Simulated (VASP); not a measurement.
A 62-atom supercell of GaP (zinc blende) holds Ga vacancy with a neighbouring P vacancy in charge state -1. It is relaxed twice with PBE, and each geometry then gets a single HSE06 energy, with the total moment held at 1 and at 3 μB. Level of theory: HSE06 screened hybrid, VASP's PBE PAW potentials (set 64) (plane waves; VASP). Settings: PREC = Normal, LREAL = Auto, ISYM = 0, NELECT = 249.0, EDIFF = 1E-5, 400 eV cut-off, 1×1×1 Γ-centred mesh, Gaussian smearing of 0.050 eV, potentials Ga P.

The cell is charged, with a uniform compensating background. The supercell is sampled at Γ alone, which is coarse: total energies, pressure and levels can be off, energies of defects by several tenths of an eV.

Problem. Which spin state lies lower, and by how much?

Solution. The state with 1 μB lies lower, by 1.22 eV.

The cell is a supercell with a defect, built from GaP (zinc blende). The cell's shape and the atoms' positions come from PBE relaxations.
